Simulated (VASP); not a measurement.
Output of a VASP run:

File OUTCAR:
```
 ion  position               nearest neighbor table
   1  0.667  0.333  0.500-   2 2.57   3 2.57   2 2.57   3 2.57   2 2.57   3 2.57
   2  0.333  0.667  0.586-   1 2.57   1 2.57   1 2.57
   3  0.333  0.667  0.414-   1 2.57   1 2.57   1 2.57
  LATTYP: Found a hexagonal cell.
 ALAT       =     3.3331866255
 C/A-ratio  =     5.9092308199
 Subroutine PRICEL returns:
 Original cell was already a primitive cell.
 Subroutine GETGRP returns: Found 12 space group operations
The static configuration has the point symmetry D_3h.
The dynamic configuration has the point symmetry D_3h.
 Subroutine INISYM returns: Found 12 space group operations
 Subroutine IBZKPT returns following result:
 Found     19 irreducible k-points:

 Following reciprocal coordinates:
            Coordinates               Weight
  0.000000  0.000000  0.000000      1.000000
  0.083333 -0.000000  0.000000      6.000000
  0.166667  0.000000  0.000000      6.000000
  0.250000  0.000000  0.000000      6.000000
  0.333333 -0.000000  0.000000      6.000000
  0.416667  0.000000  0.000000      6.000000
  0.500000  0.000000  0.000000      3.000000
  0.083333  0.083333  0.000000      6.000000
  0.166667  0.083333  0.000000     12.000000
  0.250000  0.083333  0.000000     12.000000
  0.333333  0.083333  0.000000     12.000000
  0.416667  0.083333  0.000000     12.000000
  0.166667  0.166667  0.000000      6.000000
  0.250000  0.166667  0.000000     12.000000
  0.333333  0.166667  0.000000     12.000000
  0.416667  0.166667  0.000000      6.000000
  0.250000  0.250000  0.000000      6.000000
  0.333333  0.250000  0.000000     12.000000
  0.333333  0.333333  0.000000      2.000000
   k-points           NKPTS =     19   k-points in BZ     NKDIM =     19   number of bands    NBANDS=     17
   number of dos      NEDOS =    301   number of ions     NIONS =      3
   total plane-waves  NPLWV =  24576
   dimension x,y,z NGX =    16 NGY =   16 NGZ =   96
   dimension x,y,z NGXF=    32 NGYF=   32 NGZF=  192
   ions per type =               1   2
   PREC   = normal    normal or accurate (medium, high low for compatibility)
   ISTART =      0    job   : 0-new  1-cont  2-samecut
   ICHARG =      2    charge: 1-file 2-atom 10-const
   ISPIN  =      1    spin polarized calculation?
   LNONCOLLINEAR =      F non collinear calculations
   LSORBIT =      F    spin-orbit coupling
   INIWAV =      1    electr: 0-lowe 1-rand  2-diag
   ENCUT  =  400.0 eV  29.40 Ry    5.42 a.u.   5.44  5.44 32.12*2*pi/ulx,y,z
   NELM   =    100;   NELMIN=  4; NELMDL= -5     # of ELM steps
   EDIFF  = 0.1E-04   stopping-criterion for ELM
   LREAL  =      F    real-space projection
   NLSPLINE    = F    spline interpolate recip. space projectors
   LMAXMIX     =    4 max onsite mixed and CHGCAR
   VOSKOWN=      0    Vosko Wilk Nusair interpolation
   EDIFFG = -.3E-01   stopping-criterion for IOM
   NSW    =     50    number of steps for IOM
   NBLOCK =      1;   KBLOCK =     50    inner block; outer block
   IBRION =      2    ionic relax: 0-MD 1-quasi-New 2-CG
   NFREE  =      1    steps in history (QN), initial steepest desc. (CG)
   ISIF   =      4    stress and relaxation
   ISYM   =      2    0-nonsym 1-usesym 2-fastsym
   TEIN   =    0.0    initial temperature
   TEBEG  =    0.0;   TEEND  =   0.0 temperature during run
   SMASS  =  -3.00    Nose mass-parameter (am)
   PSTRESS=    0.0 pullay stress
   NELECT =      26.0000    total number of electrons
   EFERMI =   0.00;   METHOD = LEGACY
   ISMEAR =     0;   SIGMA  =   0.05  broadening in eV -4-tet -1-fermi 0-gaus
   IALGO  =     38    algorithm
   LDIAG  =      T    sub-space diagonalisation (order eigenvalues)
   IMIX   =      4    mixing-type and parameters
     AMIX     =   0.40;   BMIX     =  1.00
     AMIX_MAG =   1.60;   BMIX_MAG =  1.00
     AMIN     =   0.10
   GGA     = BO    functional components
   VOSKOWN =     0    Vosko Wilk Nusair interpolation
   LHFCALC =     F    Hartree Fock is set to
...
```

File OSZICAR:
```
...
DAV:  16    -0.132628446194E+02   -0.14292E-03   -0.66507E-05   709   0.365E-02    0.415E-03
DAV:  17    -0.132628509370E+02   -0.63176E-05   -0.39110E-06   493   0.172E-02
   1 F= -.13262851E+02 E0= -.13262851E+02  d E =-.132629E+02
       N       E                     dE             d eps       ncg     rms          rms(c)
DAV:   1    -0.132846112264E+02   -0.21767E-01   -0.95194E-01   646   0.804E+00    0.809E-01
DAV:   2    -0.132731271764E+02    0.11484E-01   -0.96835E-02   797   0.171E+00    0.432E-01
DAV:   3    -0.132702921490E+02    0.28350E-02   -0.32643E-02   671   0.111E+00    0.356E-01
DAV:   4    -0.132680540852E+02    0.22381E-02   -0.68424E-03   830   0.469E-01    0.168E-01
DAV:   5    -0.132678858241E+02    0.16826E-03   -0.88199E-04   789   0.188E-01    0.486E-02
DAV:   6    -0.132679368269E+02   -0.51003E-04   -0.97856E-05   745   0.677E-02    0.168E-02
DAV:   7    -0.132682442372E+02   -0.30741E-03   -0.12246E-04   679   0.491E-02    0.788E-03
DAV:   8    -0.132686843042E+02   -0.44007E-03   -0.22584E-04   769   0.604E-02    0.961E-03
DAV:   9    -0.132687674971E+02   -0.83193E-04   -0.45647E-05   688   0.382E-02    0.302E-03
DAV:  10    -0.132688420666E+02   -0.74569E-04   -0.36994E-05   703   0.288E-02    0.117E-03
DAV:  11    -0.132688489096E+02   -0.68429E-05   -0.25759E-05   639   0.214E-02
   2 F= -.13268849E+02 E0= -.13268849E+02  d E =-.599797E-02
       N       E                     dE             d eps       ncg     rms          rms(c)
DAV:   1    -0.132700155761E+02   -0.11735E-02   -0.41306E-02   646   0.168E+00    0.169E-01
DAV:   2    -0.132695268958E+02    0.48868E-03   -0.46105E-03   796   0.371E-01    0.947E-02
DAV:   3    -0.132693838163E+02    0.14308E-03   -0.15242E-03   674   0.239E-01    0.741E-02
DAV:   4    -0.132692929019E+02    0.90914E-04   -0.29971E-04   823   0.101E-01    0.361E-02
DAV:   5    -0.132692997377E+02   -0.68358E-05   -0.40889E-05   698   0.418E-02
   3 F= -.13269300E+02 E0= -.13269300E+02  d E =-.644880E-02
       N       E                     dE             d eps       ncg     rms          rms(c)
DAV:   1    -0.132718370319E+02   -0.25441E-02   -0.10831E-01   646   0.254E+00    0.268E-01
DAV:   2    -0.132707130124E+02    0.11240E-02   -0.12636E-02   702   0.641E-01    0.175E-01
DAV:   3    -0.132703091478E+02    0.40386E-03   -0.26320E-03   654   0.314E-01    0.607E-02
DAV:   4    -0.132701622453E+02    0.14690E-03   -0.68612E-04   830   0.146E-01    0.294E-02
DAV:   5    -0.132701460882E+02    0.16157E-04   -0.52913E-05   817   0.414E-02    0.773E-03
DAV:   6    -0.132701522571E+02   -0.61689E-05   -0.96445E-06   459   0.184E-02
   4 F= -.13270152E+02 E0= -.13270152E+02  d E =-.852519E-03
       N       E                     dE             d eps       ncg     rms          rms(c)
DAV:   1    -0.132857519752E+02   -0.15606E-01   -0.97096E-01   646   0.761E+00    0.809E-01
DAV:   2    -0.132763636208E+02    0.93884E-02   -0.11471E-01   702   0.195E+00    0.530E-01
DAV:   3    -0.132725175685E+02    0.38461E-02   -0.23368E-02   654   0.938E-01    0.182E-01
DAV:   4    -0.132713615924E+02    0.11560E-02   -0.58346E-03   811   0.425E-01    0.901E-02
DAV:   5    -0.132712357170E+02    0.12588E-03   -0.47299E-04   801   0.134E-01    0.225E-02
DAV:   6    -0.132711932876E+02    0.42429E-04   -0.79361E-05   832   0.503E-02    0.122E-02
DAV:   7    -0.132711867307E+02    0.65569E-05   -0.34633E-05   745   0.250E-02
   5 F= -.13271187E+02 E0= -.13271187E+02  d E =-.188699E-02
```

OUTCAR:
```
------------------------ aborting loop because EDIFF is reached ----------------------------------------
  FORCE on cell =-STRESS in cart. coord.  units (eV):
  Direction    XX          YY          ZZ          XY          YZ          ZX
  --------------------------------------------------------------------------------------
  Total       -0.0788567     -0.0788567     -0.0243686      0.0000000     -0.0000000      0.0000000
  in kB       -0.6666663     -0.6666665     -0.2060157      0.0000000     -0.0000000      0.0000000
  external PRESSURE =      -0.5131162 kB  Pullay stress =       0.0000000 kB
  volume of cell :      189.51
      direct lattice vectors                 reciprocal lattice vectors
     3.327229281  0.000000000  0.000000000     0.300550373  0.173522814  0.000000000
    -1.663614641  2.881465482  0.000000000    -0.000000000  0.347045629  0.000000000
    -0.000000000 -0.000000000 19.767165241    -0.000000000 -0.000000000  0.050588943
 POSITION                                       TOTAL-FORCE (eV/Angst)
 -----------------------------------------------------------------------------------
      1.66362      0.96049      9.88358        -0.000000      0.000000     -0.000000
     -0.00000      1.92098     11.56055         0.000000     -0.000000      0.012103
     -0.00000      1.92098      8.20662         0.000000     -0.000000     -0.012103
 -----------------------------------------------------------------------------------
    total drift:                               -0.002106      0.001211     -0.000000
  FREE ENERGIE OF THE ION-ELECTRON SYSTEM (eV)
  ---------------------------------------------------
  free  energy   TOTEN  =       -13.2711867307 eV

  energy  without entropy=      -13.2711867307  energy(sigma->0) =      -13.27118673

 reached required accuracy - stopping structural energy minimisation
```
(Selected blocks of OUTCAR.)

**POSCAR**
```
MoSe2 monolayer
1
    3.3331866255     0.0000000000     0.0000000000
   -1.6665933128     2.8866247313     0.0000000000
    0.0000000000     0.0000000000    19.6965691359
Mo Se
1 2
Direct
  0.6666670000   0.3333330000   0.5000000000
  0.3333330000   0.6666670000   0.5862630000
  0.3333330000   0.6666670000   0.4137370000
```

Q: Write an INCAR and KPOINTS that could have produced this output.

A: This is not unique; one that fits is the input of the run itself, optB88-vdW, plane waves, VASP's PBE PAW potentials (set 64).

### INCAR
```
# general
SYSTEM   = MoSe2 monolayer
PREC     = Normal
ENCUT    = 400
LREAL    = .False.
LASPH    = .True.

# electronic loop
EDIFF    = 1E-5
NELM     = 100
NELMIN   = 4
ALGO     = Normal   # blocked Davidson
LMAXMIX  = 4

# smearing
ISMEAR   = 0   # Gaussian
SIGMA    = 0.05

# functional
GGA      = BO
LUSE_VDW = .True.
AGGAC    = 0.0
PARAM1   = 0.1833333333
PARAM2   = 0.22

# ions
IBRION   = 2
NSW      = 50   # most ionic steps
ISIF     = 4   # ions and shape, fixed volume
EDIFFG   = -0.03   # ionic stop

# output
LWAVE    = .True.
LCHARG   = .False.
```

KPOINTS:
```
Automatic mesh
0
Gamma
12 12 1
0 0 0
```

POTCAR, in this order: Mo_sv Se (PBE.64 set). Program: vasp_std.

The cell is a sheet with vacuum, built from MoSe2 (2H layered).
